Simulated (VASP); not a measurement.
# SnSeS: G0W0 gap of a sheet against vacuum, part 2 of 5

Wanted: the quasiparticle gap of a sheet of SnSeS, and how far the repeats disturb it.

VASP 6.6.1, plane waves and PAW; the level of theory is named at each step.

So far. Step 2 (Relaxation): At PBE, with these data sets, the largest force is down to 0.0072 eV/Å. The lattice constant was typed and isn't relaxed: the sheet is compressed, by 1.1 N/m.

### Step 3. Ground state

This step: PBE; plane waves and PAW (Sn_d_GW, S_GW, Se_GW) (VASP 6.6.1).

The orbitals come from a self-consistent PBE run with a tight EDIFF and a narrow smearing. KPOINTS_OPT adds the bands along a path, which shows whether the mesh holds the band edges.

File INCAR:

```
SYSTEM = SnSeS
PREC = Accurate
ENCUT = 300
EDIFF = 1E-08
NELM = 100
ISMEAR = 0
SIGMA = 0.01
LREAL = .FALSE.
ALGO = Normal
GGA = PE
NBANDS = 19
LORBIT = 11
LWAVE = .TRUE.
LCHARG = .FALSE.
KPAR = 8
```

File POSCAR:

```
SnSeS
1.0
    3.7385596700      0.0000000000      0.0000000000
   -1.8692798350      3.2376876478      0.0000000000
    0.0000000000      0.0000000000     11.0000000000
Sn S Se
1 1 1
Direct
    0.0000000000      0.0000000000      0.5047689121
    0.3333333333      0.6666666667      0.6387355097
    0.6666666667      0.3333333333      0.3564955782
```

File KPOINTS:

```
Automatic mesh
0
Gamma
9 9 1
0 0 0
```

File KPOINTS_OPT:

```
Line mode
12
Line-mode
Reciprocal
  0.00000000   0.00000000   0.00000000 GAMMA
  0.50000000   0.00000000   0.00000000 M

  0.50000000   0.00000000   0.00000000 M
  0.33333333   0.33333333   0.00000000 K

  0.33333333   0.33333333   0.00000000 K
  0.00000000   0.00000000   0.00000000 GAMMA

  0.00000000   0.00000000   0.00000000 GAMMA
  0.00000000   0.00000000   0.50000000 A

  0.00000000   0.00000000   0.50000000 A
  0.50000000   0.00000000   0.50000000 L

  0.50000000   0.00000000   0.50000000 L
  0.33333333   0.33333333   0.50000000 H

  0.33333333   0.33333333   0.50000000 H
  0.00000000   0.00000000   0.50000000 A

  0.50000000   0.00000000   0.50000000 L
  0.50000000   0.00000000   0.00000000 M

  0.33333333   0.33333333   0.00000000 K
  0.33333333   0.33333333   0.50000000 H
```

Potentials, in the order of the species: Sn_d_GW, S_GW and Se_GW (PBE family, release 64).

Run with:

```
> mpirun -np 8 vasp_std
```

Log:

```text
[banner, memory and clock lines left out]
running    8 mpi-ranks, on    1 nodes
 distrk:  each k-point on    1 cores,    8 groups
 distr:  one band on    1 cores,    1 groups

 POSCAR found type information on POSCAR SnS Se
 POSCAR found :  3 types and       3 ions
 [... a notice as in an earlier step ...]

 LDA part: xc-table for (Slater+PW92), standard interpolation
 POSCAR, INCAR and KPOINTS ok, starting setup
 FFT: planning ... GRIDC
 FFT: planning ... GRID_SOFT
 FFT: planning ... GRID
 WAVECAR not read
 entering main loop
       N       E                     dE             d eps       ncg     rms          rms(c)
DAV:   1     0.198669484805E+03    0.19867E+03   -0.82618E+03   570   0.294E+03
DAV:   2     0.120923594349E+02   -0.18658E+03   -0.17879E+03   776   0.654E+02
DAV:   3    -0.118369751308E+02   -0.23929E+02   -0.23642E+02   744   0.130E+02
DAV:   4    -0.127532564444E+02   -0.91628E+00   -0.91527E+00   720   0.219E+01
DAV:   5    -0.128814969182E+02   -0.12824E+00   -0.12823E+00   820   0.116E+01    0.750E+00
DAV:   6    -0.124869168253E+02    0.39458E+00   -0.92100E-01   784   0.260E+01    0.466E+00
DAV:   7    -0.124606811339E+02    0.26236E-01   -0.26747E-01   680   0.599E+00    0.138E+00
DAV:   8    -0.124585891116E+02    0.20920E-02   -0.33201E-02   640   0.428E+00    0.144E-01
DAV:   9    -0.124581475735E+02    0.44154E-03   -0.54433E-03   626   0.131E+00    0.442E-02
DAV:  10    -0.124582159560E+02   -0.68382E-04   -0.78533E-04   711   0.183E-01    0.210E-02
DAV:  11    -0.124582091083E+02    0.68477E-05   -0.65610E-05   682   0.537E-02    0.141E-02
DAV:  12    -0.124582135846E+02   -0.44763E-05   -0.55228E-05   546   0.622E-02    0.860E-03
DAV:  13    -0.124582311367E+02   -0.17552E-04   -0.19352E-05   578   0.556E-02    0.655E-03
DAV:  14    -0.124582564769E+02   -0.25340E-04   -0.84179E-06   497   0.223E-02    0.265E-03
DAV:  15    -0.124582595084E+02   -0.30315E-05   -0.15939E-06   624   0.773E-03    0.132E-03
DAV:  16    -0.124582607555E+02   -0.12471E-05   -0.81272E-07   568   0.107E-02    0.125E-03
DAV:  17    -0.124582608472E+02   -0.91680E-07   -0.13918E-07   712   0.366E-03    0.349E-04
DAV:  18    -0.124582609768E+02   -0.12956E-06   -0.39021E-08   578   0.259E-03    0.255E-04
DAV:  19    -0.124582609697E+02    0.71359E-08   -0.48283E-09   512   0.561E-04
   1 F= -.12458261E+02 E0= -.12458261E+02  d E =-.122026E-13
 Start KPOINTS_OPT (optional k-point list driver)
k-point batch [1-12\108]
       N       E                     dE             ncg
DAV:   1    -0.108373323878E+04   -0.46275E+04      552
DAV:   2    -0.338203571095E+04   -0.22983E+04      800
DAV:   3    -0.369820926523E+04   -0.31617E+03      736
DAV:   4    -0.371072594710E+04   -0.12517E+02      680
DAV:   5    -0.371257059334E+04   -0.18446E+01      818
DAV:   6    -0.371258159875E+04   -0.11005E-01      709
DAV:   7    -0.371258218316E+04   -0.58442E-03      832
DAV:   8    -0.371258219202E+04   -0.88510E-05      624
DAV:   9    -0.371258219274E+04   -0.72712E-06      864
DAV:  10    -0.371258219275E+04   -0.94169E-08      560
[...]
k-point batch [97-108\108]
       N       E                     dE             ncg
DAV:   1    -0.143784220644E+04   -0.98932E+04      602
DAV:   2    -0.357470925235E+04   -0.21369E+04      744
DAV:   3    -0.382250960913E+04   -0.24780E+03      792
DAV:   4    -0.382926753881E+04   -0.67579E+01      640
DAV:   5    -0.383035725927E+04   -0.10897E+01      856
DAV:   6    -0.383036401609E+04   -0.67568E-02      624
DAV:   7    -0.383036439039E+04   -0.37430E-03      848
DAV:   8    -0.383036439634E+04   -0.59521E-05      616
DAV:   9    -0.383036439693E+04   -0.59421E-06      850
DAV:  10    -0.383036439694E+04   -0.95702E-08      584
 writing wavefunctions
```

Elapsed: 17 s, on 8 MPI ranks of AMD EPYC 9R45, shared host; peak memory 1.7 GiB; 2.1 min of CPU time.

OUTCAR, selected parts (step 3):

```text
The static configuration has the point symmetry C_3v.

 Found     12 irreducible k-points:

   k-points           NKPTS =     12   k-points in BZ     NKDIM =     12   number of bands    NBANDS=     19

   dimension x,y,z NGX =    24 NGY =   24 NGZ =   64
   dimension x,y,z NGXF=    48 NGYF=   48 NGZF=  128

   ENCUT  =  300.0 eV  22.05 Ry    4.70 a.u.   5.28  5.28 15.53*2*pi/ulx,y,z

   NELECT =      26.0000    total number of electrons

 E-fermi :  -0.7374

 k-point     1 :       0.0000    0.0000    0.0000
  band No.  band energies     occupation
    ...
      9      -2.0882      2.00000
     10      -1.7325      2.00000
     11      -1.7325      2.00000
     12      -0.7855      2.00000
     13      -0.7855      2.00000
     14       0.9046      0.00000
     15       2.5275      0.00000
     16       4.0264      0.00000
     17       4.0264      0.00000
     18       4.6540      0.00000
    ...

 k-point     2 :       0.1111    0.0000    0.0000
  band No.  band energies     occupation
    ...
      9      -2.5327      2.00000
     10      -2.0285      2.00000
     11      -1.9840      2.00000
     12      -1.5124      2.00000
     13      -0.8213      2.00000
     14       1.3912      0.00000
     15       3.1239      0.00000
     16       3.8293      0.00000
     17       4.3031      0.00000
     18       5.0453      0.00000
    ...

  Total        0.5828175      0.5828175     -0.2058132      0.0000000     -0.0000000      0.0000000
  in kB        7.0131187      7.0131187     -2.4765769      0.0000000     -0.0000000      0.0000000
  external PRESSURE =       3.8498868 kB  Pullay stress =       0.0000000 kB

  energy-cutoff  :      300.00
  volume of cell :      133.15
      direct lattice vectors                 reciprocal lattice vectors
     3.738559670  0.000000000  0.000000000     0.267482691  0.154431203  0.000000000
    -1.869279835  3.237687648  0.000000000     0.000000000  0.308862407  0.000000000
     0.000000000  0.000000000 11.000000000     0.000000000  0.000000000  0.090909091

 POSITION                                       TOTAL-FORCE (eV/Angst)
 -----------------------------------------------------------------------------------
      0.00000      0.00000      5.55246         0.000000     -0.000000     -0.011007
     -0.00000      2.15846      7.02609         0.000000      0.000000      0.009612
      1.86928      1.07923      3.92145        -0.000000     -0.000000      0.001395
 -----------------------------------------------------------------------------------
    total drift:                                0.000000      0.000000     -0.001323

  FREE ENERGIE OF THE ION-ELECTRON SYSTEM (eV)
  ---------------------------------------------------
  free  energy   TOTEN  =       -12.4582609697 eV

  energy  without entropy=      -12.4582609697  energy(sigma->0) =      -12.45826097

 total charge
# of ion       s       p       d       f       tot
--------------------------------------------------
    1        1.001   0.950  10.194   0.041  12.186
    2        1.364   2.292   0.026   0.000   3.682
    3        1.476   2.283   0.027   0.000   3.786
--------------------------------------------------
tot          3.842   5.524  10.247   0.041  19.654

[... 2 parts as in an earlier step ...]

[... 7 further parts left out ...]
```

Numbers from this step:

- free energy (TOTEN): -12.46 eV
- Fermi energy: -0.7374 eV
- least gap on mesh and path: 0.8768 eV
- least direct gap on mesh and path: 1.353 eV

The highest empty bands on the path are converged less tightly, to about 0.1 eV. The electronic bands at the labelled points (eV, zero at the valence-band top; v1 is the highest filled band, c1 the lowest empty one):

```tsv
point	v4	v3	v2	v1	c1	c2	c3	c4
Γ	-0.95	-0.95	0.00	0.00	1.69	3.31	4.81	4.81
0.55 of the way	-2.17	-1.93	-0.99	-0.26	1.79	4.24	5.62	5.77
M	-2.46	-2.45	-0.89	-0.48	0.88	4.17	5.50	5.74
0.45 of the way	-3.20	-2.63	-1.00	-0.85	1.55	5.04	5.46	5.78
K	-3.71	-3.45	-1.11	-0.95	1.90	5.30	5.40	6.70
0.45 of the way	-3.09	-1.80	-1.20	-0.64	2.20	4.92	5.22	5.84
Γ	-0.95	-0.95	0.00	0.00	1.69	3.31	4.81	4.81
0.45 of the way	-0.95	-0.95	0.00	0.00	1.70	3.31	4.81	4.81
A	-0.95	-0.95	0.00	0.00	1.71	3.31	4.81	4.81
0.45 of the way	-1.86	-1.73	-1.06	-0.18	2.08	4.19	5.49	5.63
L	-2.46	-2.45	-0.89	-0.48	0.88	4.17	5.47	5.72
0.45 of the way	-3.20	-2.63	-1.00	-0.85	1.55	5.03	5.44	5.76
H	-3.71	-3.45	-1.11	-0.95	1.90	5.29	5.39	6.69
0.55 of the way	-2.82	-1.51	-1.01	-0.61	2.30	4.82	5.03	5.65
A	-0.95	-0.95	0.00	0.00	1.71	3.31	4.81	4.81
jump to L	-2.46	-2.45	-0.89	-0.48	0.88	4.17	5.47	5.72
0.55 of the way	-2.46	-2.45	-0.89	-0.48	0.88	4.17	5.49	5.73
M	-2.46	-2.45	-0.89	-0.48	0.88	4.17	5.50	5.74
jump to K	-3.71	-3.45	-1.11	-0.95	1.90	5.30	5.40	6.70
0.45 of the way	-3.71	-3.45	-1.11	-0.95	1.90	5.29	5.40	6.70
H	-3.71	-3.45	-1.11	-0.95	1.90	5.29	5.39	6.69
```

The electronic bands as a text plot (rows in eV, shown from -7.2 to 4.8 only):

```
    4.6 |+++       +         +++++++++       ++         ++++
    4.1 |  ++++++++            +      +++++++            +  +++
    3.6 |++                     ++++++                    ++
    3.1 |
    2.6 |                    ++                         +
    2.1 |++++        ++++++++  ++   ++++        ++++++++ ++    ++
    1.6 |    ++    ++            +++    ++    ++           +
    1.1 |      ++++                       ++++              +++
    0.6 |
    0.1 |****                  *********                 ***
   -0.4 | *  ******      ********    *  ******      ******* ***
   -0.9 |****************   *** ********************  *** *******
   -1.4 |****           ***************            *** *****
   -2.0 |  * **           **  *       ****           **
   -2.5 |   * ******     *   *           ******     *   *   ***
   -3.0 |          ***  *  **          *      **   *  **
   -3.5 |    *      ********            *      ********        **
   -4.0 |     **     ******              **     ******         **
   -4.5 |       *****                      *****            ***
   -5.0 |
   -5.5 |****                 *********                  ***
   -6.0 |    *              **         **              **
   -6.5 |     **          **             **          **
   -7.0 |       **********                 **********       *****
         Γ       M    K          Γ A        L    H        A|LM|KH
```

The cell has a gap of 0.877 eV on mesh and path. Spin-orbit coupling is left out, which can shift or reorder these edges.

### Step 4. Empty bands, box 11 Å

The next step needs empty bands that the ground-state run didn't converge, so the Hamiltonian is diagonalised exactly for NBANDS bands, in a single step. LOPTICS writes the k-derivatives of the orbitals (WAVEDER), which give the long-wavelength limit of the screening.

File INCAR:

```
SYSTEM = SnSeS
PREC = Accurate
ENCUT = 300
ISMEAR = 0
SIGMA = 0.01
LREAL = .FALSE.
GGA = PE
NBANDS = 264
ALGO = Exact
NELM = 1
LWAVE = .TRUE.
LCHARG = .FALSE.
LOPTICS = .TRUE.
NEDOS = 1000
CSHIFT = 0.1
```

POSCAR is that of step 3.

KPOINTS is that of step 3.

Run with:

```
> mpirun -np 8 vasp_std
```

Log:

```text
[banner, memory and clock lines left out]
running    8 mpi-ranks, on    1 nodes
 distrk:  each k-point on    8 cores,    1 groups
 distr:  one band on    1 cores,    8 groups

 POSCAR found type information on POSCAR SnS Se
 POSCAR found :  3 types and       3 ions
 [... a notice as in an earlier step ...]

 LDA part: xc-table for (Slater+PW92), standard interpolation
 found WAVECAR, reading the header
  number of bands has changed, file:    19 present:   264
  trying to continue reading WAVECAR, but it might fail
 POSCAR, INCAR and KPOINTS ok, starting setup
 FFT: planning ... GRIDC
 FFT: planning ... GRID_SOFT
 FFT: planning ... GRID
 reading WAVECAR
 random initialization beyond band           19
 the WAVECAR file was read successfully
 initial charge from wavefunction
 entering main loop
       N       E                     dE             d eps       ncg     rms          rms(c)
DIA:   1    -0.124582609664E+02   -0.12458E+02    0.00000E+00     0   0.000E+00
   1 F= -.12458261E+02 E0= -.12458261E+02  d E =-.107280E-14
 writing wavefunctions
 optical routines
 imaginary and real dielectric function
 recalculating local potential from charge density
 direction            1
 direction            2
 direction            3
```

Wall time 18 s (8 MPI ranks); peak memory 1.9 GiB; 2.2 min of CPU time.

Parts of OUTCAR (step 4):

```text
The static configuration has the point symmetry C_3v.

 Found     12 irreducible k-points:

   k-points           NKPTS =     12   k-points in BZ     NKDIM =     12   number of bands    NBANDS=    264

   NELECT =      26.0000    total number of electrons

 E-fermi :  -0.7348

 k-point     1 :       0.0000    0.0000    0.0000
  band No.  band energies     occupation
    ...
      9      -2.0882      2.00000
     10      -1.7324      2.00000
     11      -1.7324      2.00000
     12      -0.7854      2.00000
     13      -0.7854      2.00000
     14       0.9047      0.00000
     15       2.5276      0.00000
     16       4.0265      0.00000
     17       4.0265      0.00000
     18       4.6538      0.00000
    ...

 k-point     2 :       0.1111    0.0000    0.0000
  band No.  band energies     occupation
    ...
      9      -2.5326      2.00000
     10      -2.0285      2.00000
     11      -1.9840      2.00000
     12      -1.5124      2.00000
     13      -0.8212      2.00000
     14       1.3913      0.00000
     15       3.1240      0.00000
     16       3.8293      0.00000
     17       4.3031      0.00000
     18       5.0452      0.00000
    ...

  Total        0.5835139      0.5835139     -0.2056364      0.0000000      0.0000000      0.0000000
  in kB        7.0214991      7.0214991     -2.4744491      0.0000000      0.0000000      0.0000000
  external PRESSURE =       3.8561830 kB  Pullay stress =       0.0000000 kB

 POSITION                                       TOTAL-FORCE (eV/Angst)
 -----------------------------------------------------------------------------------
      0.00000      0.00000      5.55246        -0.000000     -0.000000     -0.011080
     -0.00000      2.15846      7.02609        -0.000000      0.000000      0.009665
      1.86928      1.07923      3.92145         0.000000     -0.000000      0.001415
 -----------------------------------------------------------------------------------
    total drift:                                0.000000      0.000000     -0.001308

  FREE ENERGIE OF THE ION-ELECTRON SYSTEM (eV)
  ---------------------------------------------------
  free  energy   TOTEN  =       -12.4582609664 eV

  energy  without entropy=      -12.4582609664  energy(sigma->0) =      -12.45826097

 plasma frequency squared (from intraband transitions) (eV^2)
  --------------------------------------------------------------------------------------
       0.000      -0.000       0.000
       0.000       0.000       0.000
       0.000       0.000       0.000

[... 7 parts as in an earlier step ...]

[... 5 further parts left out ...]
```

The gap is read on the k-mesh alone, so it is an upper bound where the band edges lie off the mesh.

This step gave:

| Item | Value |
| --- | --- |
| gap on the k-mesh | 0.9389 eV |
| least direct gap on the k-mesh | 1.400 eV |

WAVECAR now holds 264 bands for 26 electrons.

(Part 2 of 5 ends here.)

[Lines on the potential files, build, host, timing and source positions are cut from VASP's logs without a mark.]

[Logs are printed without paths, hosts, clocks, repeated set-up lines and the standing remarks that a program may print on its own settings, such as how far it seeks lower states.]

[Hosts, paths, dates, database ids (printed as entryN), source tags and the programs' standing remarks are cut or masked in the printed files.]

[Pressures printed for these runs are not shown converged in the cutoff: they can be off by several GPa and have the wrong sign.]

[In band tables of VASP the shares of atoms and orbitals are scaled to a sum of 1 inside the atoms' spheres.]
